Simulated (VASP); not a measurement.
# HgBi4S7 (a cell with a defect) in VASP: a series of runs, part 2 of 2

VASP 6.6.1.

**4. Single point, PBE**

Input file INCAR:

```
SYSTEM = HgBi4S7
PREC = Accurate
ENCUT = 520
EDIFF = 1E-6
ISMEAR = -1
SIGMA = 0.05
LREAL = .False.
LASPH = .True.
NELM = 100
ALGO = Fast
ISIF = 2
LWAVE = .False.
LCHARG = .False.
GGA = PE
NBANDS = 69
```

Input file KPOINTS:

```
Automatic mesh
0
Gamma
  4 3 2
  0 0 0
```

Input file POSCAR:

```
HgBi4S7
1.0
    0.0940020000      4.0066300000      0.0466560000
    6.5203010000     -1.8504020000     -0.0171250000
    3.0531990000     -0.0631080000    -11.7358880000
Bi S Hg
4 7 1
Direct
    0.0671847966      0.2438612345      0.0574302047
    0.3062388673      0.6060878168      0.3741478810
    0.6797144850      0.3910076693      0.6622626897
    0.6629757347      0.4648797163      0.1531519158
    0.9131814277      0.7626006302      0.9333582475
    0.9921674712      0.9303714978      0.3066279223
    0.0420695216      0.0680634610      0.7031635108
    0.2533288544      0.5169350900      0.8514493149
    0.3918992335      0.7345955850      0.5502485625
    0.6853452253      0.2957398832      0.4522100008
    0.4530348018     -0.0139733145      0.0137554214
    0.0082349991      0.9969112879      0.4992069715
```

Potentials or basis: VASP PAW PBE potentials, release 64 (Bi_d, S, Hg).

Started as:

```
cat potpaw_PBE.64/Bi_d/POTCAR potpaw_PBE.64/S/POTCAR potpaw_PBE.64/Hg/POTCAR > POTCAR
mpirun -np 1 vasp_std > vasp.out
```

OUTCAR:

```text
SYSTEM = HgBi4S7
   PREC = Accurate
   ENCUT = 520
   EDIFF = 1E-6
   ISMEAR = -1
   LREAL = .False.
   LASPH = .True.
   NELM = 100
   ISIF = 2
   GGA = PE

 ion  position               nearest neighbor table
   1  0.067  0.244  0.057-   8 2.70  11 2.75  11 2.77   4 2.88   4 2.89   6 3.21
   2  0.306  0.606  0.374-   9 2.49   6 2.75  10 2.82  10 2.87   6 3.03   4 3.49  12 3.79   4 3.82
                             3 3.88
   3  0.680  0.391  0.662-  10 2.78   7 2.86   7 2.87   9 2.89   9 3.26   8 3.27   8 3.34   2 3.88

   4  0.663  0.465  0.153-   1 2.88   1 2.89   5 2.93   2 3.49   2 3.82
   5  0.913  0.763  0.933-  11 2.64   8 2.76   4 2.93
   6  0.992  0.930  0.307-  12 2.48   2 2.75   2 3.03   1 3.21
   7  0.042  0.068  0.703-  12 2.63   3 2.86   3 2.87
   8  0.253  0.517  0.851-   1 2.70   5 2.76   3 3.27   3 3.34
   9  0.392  0.735  0.550-   2 2.49  12 2.59  12 2.63   3 2.89   3 3.26
  10  0.685  0.296  0.452-  12 2.61   3 2.78   2 2.82   2 2.87  12 2.92
  11  0.453  0.986  0.014-   5 2.64   1 2.75   1 2.77
  12  0.008  0.997  0.499-   6 2.48   9 2.59  10 2.61   7 2.63   9 2.63  10 2.92   2 3.79

  LATTYP: Found a triclinic cell.
 ALAT       =     8.6951831897
 B/A-ratio  =     0.4609453353
 C/A-ratio  =     1.3946467657
 COS(alpha) =     0.0105627981
 COS(beta)  =     0.1966819387
 COS(gamma) =     0.6561157623

  Lattice vectors:

 A1 = (   6.4262990000,  -5.8570320000,  -0.0637810000)
 A2 = (  -0.0940020000,  -4.0066300000,  -0.0466560000)
 A3 = (   3.0531990000,  -0.0631080000, -11.7358880000)

Analysis of symmetry for initial positions (statically):
=====================================================================
 Subroutine PRICEL returns:
 Original cell was already a primitive cell.

 Routine SETGRP: Setting up the symmetry group for a
 triclinic supercell.

 Subroutine GETGRP returns: Found  1 space group operations
 (whereof  1 operations were pure point group operations)
 out of a pool of  2 trial point group operations.

[... 153 lines left out ...]
   LRPA    =     F    only Hartree local field effects (RPA)
 non-spin polarized calculation
 RMM-DIIS sequential band-by-band and
  energy-cutoff  :      520.00
  volume of cell :      308.67
 maximum number of plane-waves:      8338
 NGX is ok and might be reduce to    30
   NGX = 15   NGY = 25   NGZ = 45

 number of electron     114.0000000 magnetization

 Free energy of the ion-electron system (eV)
  ---------------------------------------------------
  ext. energy  EPLUGINS =         0.00000000
  ---------------------------------------------------
  free energy    TOTEN  =       -43.01076187 eV

  energy without entropy =      -43.00799426  energy(sigma->0) =      -43.00937807

 E-fermi :   5.0362     XC(G=0):  -9.5610

 val. band max:        4.8231764857   @ k =   0.5000  -0.0000   0.5000
 cond. band min:       5.2618837785   @ k =  -0.0000   0.0000   0.5000
 fundamental gap:      0.4387072928
 Fermi energy:         5.0361679993

 k-point     1 :       0.0000    0.0000    0.0000
  band No.  band energies     occupation
      1     -18.2997      2.00000
      2     -18.2972      2.00000
      3     -18.2764      2.00000
      4     -18.2740      2.00000
      5     -18.2539      2.00000
      6     -18.2458      2.00000
[... 997 lines left out ...]
     68       8.6647      0.00000
     69       9.4344      0.00000

------------------------ aborting loop because EDIFF is reached ----------------------------------------

  FORCE on cell =-STRESS in cart. coord.  units (eV):
  Direction    XX          YY          ZZ          XY          YZ          ZX
  --------------------------------------------------------------------------------------
  -------------------------------------------------------------------------------------
  Total        2.6777164      6.4337808      1.5657728     -3.9805123     -1.6823629     -2.8381951
  in kB       13.8989288     33.3951197      8.1272852    -20.6612081     -8.7324565    -14.7319078
  external PRESSURE =      18.4737779 kB  Pullay stress =       0.0000000 kB

 VOLUME and BASIS-vectors are now :
 -----------------------------------------------------------------------------
  energy-cutoff  :      520.00
  volume of cell :      308.67
      direct lattice vectors                 reciprocal lattice vectors
     0.094002000  4.006630000  0.046656000     0.070350404  0.247738165  0.016970128
     6.520301000 -1.850402000 -0.017125000     0.152326044 -0.004035535  0.039650719
     3.053199000 -0.063108000-11.735888000     0.000057404  0.000990771 -0.085199114

 POSITION                                       TOTAL-FORCE (eV/Angst)
 -----------------------------------------------------------------------------------
      1.77171     -0.18568     -0.67504        -1.728183      0.287941      1.371737
      5.12301      0.08187     -4.38705         0.230023     -0.044863      1.392873
      4.63540      1.95805     -7.74722        -0.990149      0.088705     -0.813294
      3.56108      1.78642     -1.77440         2.318352      0.087256     -0.159397
      7.90796      2.18876    -10.92424         0.091741      0.090575     -1.303384
      7.09576      2.23434     -3.56819        -0.266711     -0.256772      0.623305
      2.59465     -0.00176     -8.25145         0.904732      0.340033      0.423059
      5.99403      0.00472     -9.98955         0.320992     -0.330869     -0.351564
      6.50664      0.17617     -6.45195        -1.125356     -0.083179     -1.461106
      3.37342      2.17015     -5.28018         1.144604     -0.260260      0.076431
      6.51377     -0.01027     -0.15718        -1.602512     -0.032820      0.745935
      8.02511     -1.84320     -5.87533         0.702468      0.114254     -0.544593
 -----------------------------------------------------------------------------------
    total drift:                               -0.000021     -0.000802     -0.000664

  FREE ENERGIE OF THE ION-ELECTRON SYSTEM (eV)
  ---------------------------------------------------
  free  energy   TOTEN  =       -43.0107618743 eV

  energy  without entropy=      -43.0079942564  energy(sigma->0) =      -43.00937807
```

OSZICAR:

```text
N       E                     dE             d eps       ncg     rms          rms(c)
DAV:   1     0.126936079704E+04    0.12694E+04   -0.53095E+04  1932   0.174E+03
DAV:   2     0.151068807896E+03   -0.11183E+04   -0.10834E+04  1964   0.461E+02
DAV:   3    -0.319833136810E+02   -0.18305E+03   -0.17438E+03  2306   0.195E+02
DAV:   4    -0.452615558057E+02   -0.13278E+02   -0.12860E+02  2248   0.509E+01
DAV:   5    -0.459081178366E+02   -0.64656E+00   -0.64171E+00  2600   0.115E+01    0.182E+01
RMM:   6    -0.432901587609E+02    0.26180E+01   -0.61967E+00  2320   0.735E+00    0.136E+01
RMM:   7    -0.432868265711E+02    0.33322E-02   -0.20255E+00  2652   0.467E+00    0.826E+00
RMM:   8    -0.430691045004E+02    0.21772E+00   -0.69904E-01  2682   0.274E+00    0.248E+00
RMM:   9    -0.430089258274E+02    0.60179E-01   -0.13260E-01  2572   0.161E+00    0.483E-01
RMM:  10    -0.430103605264E+02   -0.14347E-02   -0.44195E-02  3058   0.725E-01    0.303E-01
RMM:  11    -0.430105487324E+02   -0.18821E-03   -0.67235E-03  3199   0.263E-01    0.186E-01
RMM:  12    -0.430106964644E+02   -0.14773E-03   -0.11246E-03  2945   0.123E-01    0.730E-02
RMM:  13    -0.430107475610E+02   -0.51097E-04   -0.26706E-04  3091   0.554E-02    0.417E-02
RMM:  14    -0.430107607090E+02   -0.13148E-04   -0.59188E-05  2853   0.275E-02    0.979E-03
RMM:  15    -0.430107619872E+02   -0.12782E-05   -0.14078E-05  2547   0.133E-02    0.322E-03
RMM:  16    -0.430107618743E+02    0.11292E-06   -0.36961E-06  1804   0.746E-03
   1 F= -.43010762E+02 E0= -.43009378E+02  d E =-.276762E-02
```

It took 4.3 min on 1 thread of Intel Xeon 6975P-C (Granite Rapids), shared host; peak memory 0.49 GiB.

What came out:

```yaml
Free_energy: -43.0108 eV
Pressure: 1.8 GPa
Largest_force: 2.325 eV/Å
Band_gap_on_the_k_mesh: 0.44 eV, indirect (least direct gap 0.53 eV)
```

Forces on the atoms (eV/Å):
```
Bi  -1.728  0.288  1.372
Bi   0.230 -0.045  1.393
Bi  -0.990  0.089 -0.813
Bi   2.318  0.087 -0.159
S    0.092  0.091 -1.303
S   -0.267 -0.257  0.623
S    0.905  0.340  0.423
S    0.321 -0.331 -0.352
S   -1.125 -0.083 -1.461
S    1.145 -0.260  0.076
S   -1.603 -0.033  0.746
Hg   0.702  0.114 -0.545
```

Stress tensor (GPa, compression positive):
```
 1.39 -2.07 -1.47
-2.07  3.34 -0.87
-1.47 -0.87  0.81
```

Levels at points of the mesh, in eV from the valence-band top:
| k point | band 54 | band 55 | band 56 | band 57 | band 58 | band 59 | band 60 | band 61 |
| --- | --- | --- | --- | --- | --- | --- | --- | --- |
| (0.00, 0.00, 0.00) | -0.85 | -0.64 | -0.24 | -0.09 | 0.67 | 0.88 | 1.14 | 1.75 |
| (0.50, 0.00, 0.00) | -1.00 | -0.79 | -0.49 | -0.10 | 0.57 | 1.00 | 1.56 | 1.82 |
| (0.00, 0.00, 0.50) | -0.75 | -0.55 | -0.20 | -0.09 | 0.44 | 0.82 | 1.20 | 1.75 |
| (0.50, 0.00, 0.50) | -0.95 | -0.87 | -0.38 | 0.00 | 0.69 | 1.03 | 1.27 | 1.98 |

Caveat: spin-orbit coupling is left out, which as a rule narrows the gap of such compounds by several tenths of an eV. Expect the measured gap to be larger: semilocal functionals such as PBE lack the derivative discontinuity.
